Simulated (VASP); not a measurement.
# Ti2SiTe2 (R-3m) in VASP: notebook

Runs on Ti2SiTe2. Level: PBE. Tasks: relaxation of cell and atoms.

Everything below comes from runs of VASP 6.6.1. Logs are shortened: lines on timing, memory, paths and dates and some standing lists are left out, and cuts for length are marked.

### 1 Starting point

It takes space group R-3m (No. 166, trigonal). Conventional cell: a = 3.680 Å, b = 3.680 Å, c = 27.500 Å, α = 90.00°, β = 90.00°, γ = 120.00°. Ti (site symmetry 3m) is surrounded by 3 Si at 2.55 Å and 3 Te at 2.78 Å. Around Si (site symmetry -3m) lie 6 Ti at 2.55 Å. Te (site symmetry 3m) is surrounded by 3 Ti at 2.78 Å.

The cell was built by a generator and needn't be a form met in nature.

### 2 Relaxation of cell and atoms, PBE

INCAR reads:

```
SYSTEM = Ti2SiTe2
PREC = Normal
ENCUT = 520
EDIFF = 1E-4
ISMEAR = 0
SIGMA = 0.15
LREAL = .FALSE.
LASPH = .TRUE.
NELM = 60
ALGO = Fast
ISIF = 3
LWAVE = .FALSE.
LCHARG = .FALSE.
GGA = PE
IBRION = 2
NSW = 24
EDIFFG = -0.08
KPAR = 2
```

KPOINTS reads:

```
regular mesh
0
G
  4 4 4
  0 0 0
```

POSCAR reads:

```
Ti2SiTe2
1.0
    1.8400000000      1.0623245000      9.1666666700
   -1.8400000000      1.0623245000      9.1666666700
    0.0000000000     -2.1246489900      9.1666666700
Ti Si Te
2 1 2
Direct
    0.3845000000      0.3845000000      0.3845000000
    0.6155000000      0.6155000000      0.6155000000
    0.0000000000      0.0000000000      0.0000000000
    0.2170000000      0.2170000000      0.2170000000
    0.7830000000      0.7830000000      0.7830000000
```

Potentials or basis: VASP PAW PBE potentials, release 64 (Ti_sv, Si, Te).

Run with:

```
$ cat potpaw_PBE.64/Ti_sv/POTCAR potpaw_PBE.64/Si/POTCAR potpaw_PBE.64/Te/POTCAR > POTCAR
$ mpirun -np 2 vasp_std > vasp.out
```

OUTCAR:

```text
SYSTEM = Ti2SiTe2
   PREC = Normal
   ENCUT = 520
   EDIFF = 1E-4
   ISMEAR = 0
   LREAL = .FALSE.
   LASPH = .TRUE.
   NELM = 60
   ISIF = 3
   GGA = PE
   IBRION = 2
   NSW = 24
   EDIFFG = -0.08

 ion  position               nearest neighbor table
   1  0.385  0.385  0.385-   3 2.55   3 2.55   3 2.55   5 2.78   5 2.78   5 2.78
   2  0.615  0.615  0.615-   3 2.55   3 2.55   3 2.55   4 2.78   4 2.78   4 2.78
   3  0.000  0.000  0.000-   2 2.55   2 2.55   1 2.55   1 2.55   2 2.55   1 2.55
   4  0.217  0.217  0.217-   2 2.78   2 2.78   2 2.78   5 3.49   5 3.49   5 3.49
   5  0.783  0.783  0.783-   1 2.78   1 2.78   1 2.78   4 3.49   4 3.49   4 3.49

  LATTYP: Found a trigonal (rhomboedric) cell.
 ALAT       =     9.4096711516
 COS(alpha) =     0.9235254816

  Lattice vectors:

 A1 = (   1.8400000000,   1.0623245000,   9.1666666700)
 A2 = (  -1.8400000000,   1.0623245000,   9.1666666700)
 A3 = (   0.0000000000,  -2.1246489900,   9.1666666700)

Analysis of symmetry for initial positions (statically):
=====================================================================
 Subroutine PRICEL returns:
 Original cell was already a primitive cell.

 Routine SETGRP: Setting up the symmetry group for a
 trigonal (rhombohedral) supercell.

 Subroutine GETGRP returns: Found 12 space group operations
 (whereof 12 operations were pure point group operations)
 out of a pool of 12 trial point group operations.

The static configuration has the point symmetry D_3d.

Analysis of symmetry for dynamics (positions and initial velocities):
=====================================================================
 Subroutine PRICEL returns:
 Original cell was already a primitive cell.

 Routine SETGRP: Setting up the symmetry group for a
 trigonal (rhombohedral) supercell.

 Subroutine GETGRP returns: Found 12 space group operations
 (whereof 12 operations were pure point group operations)
 out of a pool of 12 trial point group operations.

The dynamic configuration has the point symmetry D_3d.

 Subroutine INISYM returns: Found 12 space group operations
 (whereof 12 operations are pure point group operations),
 and found     1 'primitive' translations

----------------------------------------------------------------------------------------

                                     Primitive cell

  volume of cell :     107.5072

  direct lattice vectors                    reciprocal lattice vectors
[... 72 lines left out ...]
   PREC   = normal    normal or accurate (medium, high low for compatibility)
   ISTART =      0    job   : 0-new  1-cont  2-samecut
   ICHARG =      2    charge: 1-file 2-atom 10-const
   ISPIN  =      1    spin polarized calculation?
   LNONCOLLINEAR =      F non collinear calculations
   LSORBIT =      F    spin-orbit coupling
   LASPH  =      T    aspherical Exc in radial PAW
   ENCUT  =  520.0 eV  38.22 Ry    6.18 a.u.  17.50 17.50 17.50*2*pi/ulx,y,z
   NELM   =     60;   NELMIN=  2; NELMDL= -5     # of ELM steps
   EDIFF  = 0.1E-03   stopping-criterion for ELM
   LREAL  =      F    real-space projection
   EDIFFG = -.8E-01   stopping-criterion for IOM
   NSW    =     24    number of steps for IOM
   IBRION =      2    ionic relax: 0-MD 1-quasi-New 2-CG
   NFREE  =      1    steps in history (QN), initial steepest desc. (CG)
   ISIF   =      3    stress and relaxation
   ISYM   =      2    0-nonsym 1-usesym 2-fastsym
   POTIM  = 0.5000    time-step for ionic-motion
   TEBEG  =    0.0;   TEEND  =   0.0 temperature during run
   PSTRESS=    0.0 pullay stress
   NELECT =      40.0000    total number of electrons
   NUPDOWN=      -1.0000    fix difference up-down
   EMIN   =  10.00;   EMAX   =-10.00  energy-range for DOS
   EFERMI =   0.00;   METHOD = LEGACY
   ISMEAR =     0;   SIGMA  =   0.15  broadening in eV -4-tet -1-fermi 0-gaus
   EFERMI_NEDOS =   21; number of points for ismear=-14 and -15
   IALGO  =     68    algorithm
   IMIX   =      4    mixing-type and parameters
     AMIX     =   0.40;   BMIX     =  1.00
     AMIX_MAG =   1.60;   BMIX_MAG =  1.00
  volume/ion in A,a.u.               =      21.50       145.10
  Fermi-wavevector in a.u.,A,eV,Ry     =   1.177467  2.225091 18.863521  1.386430
  Thomas-Fermi vector in A             =   2.313814
   LORBIT       =      0    0 simple, 1 ext, 2 COOP (PROOUT), +10 PAW based schemes
   GGA     = PE    functional components
   LHFCALC =     F    Hartree Fock is set to
   AEXX    =    0.0000 exact exchange contribution
   IVDW    =     0    specifies the selected vdW correction
   LEPSILON=     F    determine dielectric tensor
   LRPA    =     F    only Hartree local field effects (RPA)
 conjugate gradient relaxation of ions
 non-spin polarized calculation
 RMM-DIIS sequential band-by-band and
 Gauss-broadening in eV      SIGMA  =   0.15
  energy-cutoff  :      520.00
  volume of cell :      107.51
 maximum number of plane-waves:      2910
   NGX = 35   NGY = 35   NGZ = 35

--------------------------------------- Ionic step        1  -------------------------------------------

 number of electron      39.9999985 magnetization

 Free energy of the ion-electron system (eV)
  ---------------------------------------------------
  ext. energy  EPLUGINS =         0.00000000
  ---------------------------------------------------
  free energy    TOTEN  =       -30.21487757 eV

  energy without entropy =      -30.17552601  energy(sigma->0) =      -30.19520179

------------------------ aborting loop because EDIFF is reached ----------------------------------------

  FORCE on cell =-STRESS in cart. coord.  units (eV):
  Direction    XX          YY          ZZ          XY          YZ          ZX
  --------------------------------------------------------------------------------------
  -------------------------------------------------------------------------------------
  Total        0.4527059      0.4527059      0.4507481      0.0000000      0.0000000      0.0000000
  in kB        6.7466632      6.7466632      6.7174860      0.0000000      0.0000000      0.0000000
  external PRESSURE =       6.7369375 kB  Pullay stress =       0.0000000 kB
[... 260 lines left out ...]
--------------------------------------- Ionic step        8  -------------------------------------------

 number of electron      39.9999999 magnetization

 Free energy of the ion-electron system (eV)
  ---------------------------------------------------
  ext. energy  EPLUGINS =         0.00000000
  ---------------------------------------------------
  free energy    TOTEN  =       -30.28735367 eV

  energy without entropy =      -30.25725490  energy(sigma->0) =      -30.27230429

 E-fermi :   6.8818     XC(G=0): -10.2131

 val. band max:        6.7824093115   @ k =   0.5000   0.5000   0.0000
 cond. band min:       6.9447051797   @ k =   0.5000   0.5000   0.2500
 fundamental gap:      0.1622958683
 Fermi energy:         6.8817576168

 k-point     1 :       0.0000    0.0000    0.0000
  band No.  band energies     occupation
      1     -50.0159      2.00000
      2     -50.0103      2.00000
      3     -26.3058      2.00000
      4     -26.2643      2.00000
      5     -26.2643      2.00000
      6     -26.2552      2.00000
[... 372 lines left out ...]
  FREE ENERGIE OF THE ION-ELECTRON SYSTEM (eV)
  ---------------------------------------------------
  free  energy   TOTEN  =       -30.2873536702 eV

  energy  without entropy=      -30.2572549045  energy(sigma->0) =      -30.27230429

 reached required accuracy - stopping structural energy minimisation
```

It took 4.6 min on 2 MPI ranks of Intel Xeon 6975P-C (Granite Rapids), shared host; peak memory 0.44 GiB.

What came out:

```
Free energy                            : -30.2874 eV
Relaxed volume                         : 22.76 Å³/atom
Relaxed cell                           : a = 9.624 Å, b = 9.624 Å, c = 9.624 Å, α = 22.43°, β = 22.43°, γ = 22.43°
Space group after relaxing (to 0.05 Å) : R-3m (No. 166)
Energy gained by relaxing              : 14.5 meV/atom
Ionic steps                            : 8
Pressure after relaxing                : -0.1 GPa
Largest force after relaxing           : 0.074 eV/Å
Band gap on the k mesh                 : none (metal or under the smearing width)
```

Forces on the atoms (eV/Å):
```
Ti   0.000  0.000  0.074
Ti   0.000  0.000 -0.074
Si   0.000  0.000  0.000
Te   0.000  0.000  0.028
Te   0.000  0.000 -0.028
```

Stress tensor (GPa, compression positive):
```
-0.26  0.00  0.00
 0.00 -0.26  0.00
 0.00  0.00  0.16
```

The path:
| step | energy change (eV) | largest force (eV/Å) | pressure (GPa) | volume (Å³) |
| --- | --- | --- | --- | --- |
| 1 | 0.0000 | 0.4777 | 0.67 | 107.51 |
| 2 | -0.0288 | 0.3238 | 0.77 | 108.92 |
| 3 | -0.0383 | 0.2251 | 0.37 | 109.80 |
| 4 | -0.0392 | 0.4713 | -0.22 | 111.57 |
| 5 | -0.0418 | 0.3196 | -0.17 | 110.73 |
| 6 | -0.0547 | 0.2497 | 0.41 | 111.02 |
| 7 | -0.0694 | 0.0907 | 0.99 | 111.91 |
| 8 | -0.0725 | 0.0739 | -0.12 | 113.80 |

Final structure:
```
Ti Si Te
1.0
     1.87164    1.08059    9.37810
    -1.87164    1.08059    9.37810
     0.00000   -2.16118    9.37810
Ti Si Te
2 1 2
Direct
  0.38280 0.38280 0.38280
  0.61720 0.61720 0.61720
  0.00000 0.00000 0.00000
  0.22241 0.22241 0.22241
  0.77759 0.77759 0.77759
```

Caveat: the k mesh is coarse (spacing up to 0.50 Å⁻¹), so the values aren't converged; the relaxation stopped at a loose force limit of 0.08 eV/Å, so its end isn't a converged minimum. Spin-orbit coupling is left out, which matters for the levels of Te.

### 3 Relaxation of cell and atoms, PBE

This run uses another cell than the first one, of 25.10 Å³/atom, 1.168 times its volume.

INCAR is that of step 2.

KPOINTS reads:

```
regular mesh
0
G
  3 3 4
  0 0 0
```

POSCAR reads:

```
Ti2SiTe2
1.0
    2.9800748100     -5.0391538200      0.0000000000
    2.9800748100      5.0391538200      0.0000000000
   -1.9259503000      0.0000000000      4.1793305400
Ti Si Te
2 1 2
Direct
    0.0000000000      0.5000000000      0.5000000000
    0.5000000000      0.0000000000      0.5000000000
    0.5000000000      0.5000000000      0.5000000000
    0.8626218100      0.1373781900      0.0000000000
    0.1373781900      0.8626218100      0.0000000000
```

Potentials or basis: VASP PAW PBE potentials, release 64 (Ti_sv, Si, Te).

Run with:

```
$ cat potpaw_PBE.64/Ti_sv/POTCAR potpaw_PBE.64/Si/POTCAR potpaw_PBE.64/Te/POTCAR > POTCAR
$ mpirun -np 2 vasp_std > vasp.out
```

Run time: 4.5 min. Hardware: 2 MPI ranks of Intel Xeon 6975P-C (Granite Rapids), shared host; peak memory 0.21 GiB.

The run converged. Its results:

| Property | Result |
| --- | --- |
| Free energy | -28.1022 eV |
| Relaxed volume | 23.49 Å³/atom |
| Relaxed cell | a = 5.409 Å, b = 5.409 Å, c = 4.467 Å, α = 90.05°, β = 90.05°, γ = 116.04° |
| Space group after relaxing (to 0.05 Å) | Cmmm (No. 65) |
| Energy gained by relaxing | 709.9 meV/atom |
| Ionic steps | 23 |
| Pressure after relaxing | 0.1 GPa |
| Largest force after relaxing | 0.041 eV/Å |
| Band gap on the k mesh | none (metal or under the smearing width) |

Forces in eV/Å, atoms in the order of the input:
```
Ti   0.000  0.000  0.000
Ti   0.000  0.000  0.000
Si   0.000  0.000  0.000
Te   0.000  0.041  0.000
Te   0.000 -0.041  0.000
```

Stress tensor (GPa, compression positive):
```
 0.10  0.00  0.02
 0.00 -0.01  0.00
 0.02  0.00  0.11
```

The path:
```
step  energy change (eV)  largest force (eV/Å)  pressure (GPa)  volume (Å³)
   1              0.0000                0.3518            8.36       125.52
   2             -1.4261                1.3692           -8.59       148.54
   3             -1.5247                1.3111           -5.87       142.38
   4             -2.8468                0.9642           -4.92       128.71
   5              2.0771                2.1533           43.81        91.74
   6             -2.2378                0.9486          -28.16       122.59
   7             -2.6803                0.0527            9.14       107.39
   8             -3.1960                0.5204            2.94       113.10
   9             -3.2846                0.7047            0.68       115.91
  10             -3.3270                0.7775           -0.11       116.99
  11             -3.4758                0.1753            0.91       115.75
  12             -3.5038                0.2179            1.78       114.80
  13             -3.5397                0.0933           -1.36       119.58
  14             -3.5457                0.0099           -0.58       118.24
  15             -3.5458                0.0072           -0.62       118.13
  16             -3.5349                0.1014            0.65       116.46
  17             -3.5455                0.0030           -0.30       117.98
  18             -3.5458                0.0008           -0.24       118.06
  19             -3.5485                0.0826            0.01       117.31
  20             -3.5487                0.0984            0.16       117.16
  21             -3.5488                0.0956            0.31       117.22
  22             -3.5487                0.0875            0.13       117.28
  23             -3.5497                0.0410            0.07       117.44
```

Final structure:
```xyz
5
Lattice="2.8090 -4.5883 0.5627 2.8090 4.5883 0.5627 -0.8853 0.0000 4.3785" Properties=species:S:1:pos:R:3 pbc="T T T"
Ti    0.9619    2.2941    2.4706
Ti    0.9619   -2.2941    2.4706
Si    2.3664    0.0000    2.7520
Te    2.8090   -3.1788    0.5627
Te    2.8090    3.1788    0.5627
```

Levels at points of the mesh, in eV from the Fermi level:
| k point | band 17 | band 18 | band 19 | band 20 | band 21 | band 22 | band 23 | band 24 |
| --- | --- | --- | --- | --- | --- | --- | --- | --- |
| (0.00, 0.00, 0.00) | -2.01 | -1.43 | -0.14 | 0.05 | 0.57 | 1.01 | 1.82 | 1.99 |
| (0.00, 0.00, 0.50) | -1.90 | -1.04 | -0.60 | -0.25 | -0.23 | -0.16 | 0.67 | 1.09 |

Caveat: the k mesh is coarse (spacing up to 0.44 Å⁻¹), so the values aren't converged; the relaxation stopped at a loose force limit of 0.08 eV/Å, so its end isn't a converged minimum. The run has no spin-orbit coupling, so splittings on Te are missing.

(Part 1 of 2 ends here.)
